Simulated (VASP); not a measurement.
All values below come from PBE GGA, VASP's PBE PAW potentials (set 64) (plane waves; VASP 6.6.1).

A VASP calculation is set up with these files.

**INCAR**
```
SYSTEM = Pt
PREC = Accurate
ENCUT = 400
EDIFF = 1E-6
NELM = 100
ALGO = Normal
LREAL = .FALSE.
LASPH = .TRUE.
ISMEAR = 1
SIGMA = 0.1
GGA = PE
LMAXMIX = 6
LWAVE = .FALSE.
LCHARG = .FALSE.
ISIF = 2
```

### KPOINTS
```
Automatic
0
gamma
  15 15 15
```

POSCAR:
```
Pt
1
    0.0000000000     1.9144230000     1.9595530000
    1.9443220000     0.0000000000     1.9595530000
    1.9443220000     1.9144230000     0.0000000000
Pt
1
Direct
  0.0000000000   0.0000000000   0.0000000000
```

POTCAR, in this order: Pt (PBE.64 set). Program: vasp_std.

Unless said otherwise, spin-orbit coupling is left out, though it shifts the bands of the heavy elements here.

**Question.** Estimate the energy per atom (σ→0), pressure, band gap (on the k-mesh).

**Answer.** 
The energy per atom (σ→0) is -6.035 eV/atom. The band gap (on the k-mesh) is none (metal, semimetal or under 0.01 eV) and the pressure comes out as 20.41 GPa.

**OSZICAR**
```
...
DAV:   5    -0.640316770898E+01   -0.56708E-05   -0.56706E-05 10582   0.642E-02    0.143E+01
DAV:   6    -0.608202804884E+01    0.32114E+00   -0.76893E-01  9405   0.814E+00    0.760E+00
DAV:   7    -0.603849247462E+01    0.43536E-01   -0.16931E-01  9959   0.370E+00    0.256E+00
DAV:   8    -0.603469067827E+01    0.38018E-02   -0.77953E-03  9886   0.875E-01    0.499E-01
DAV:   9    -0.603453282211E+01    0.15786E-03   -0.15788E-04  9683   0.129E-01    0.144E-02
DAV:  10    -0.603453835812E+01   -0.55360E-05   -0.29741E-06 11200   0.138E-02    0.218E-03
DAV:  11    -0.603453845109E+01   -0.92974E-07   -0.33224E-08  4995   0.193E-03
   1 F= -.60345385E+01 E0= -.60347006E+01  d E =0.486537E-03
```

The crystal is fcc Pt with its lattice compressed and strained to a face-centred orthorhombic shape. The cell was not relaxed at this level.
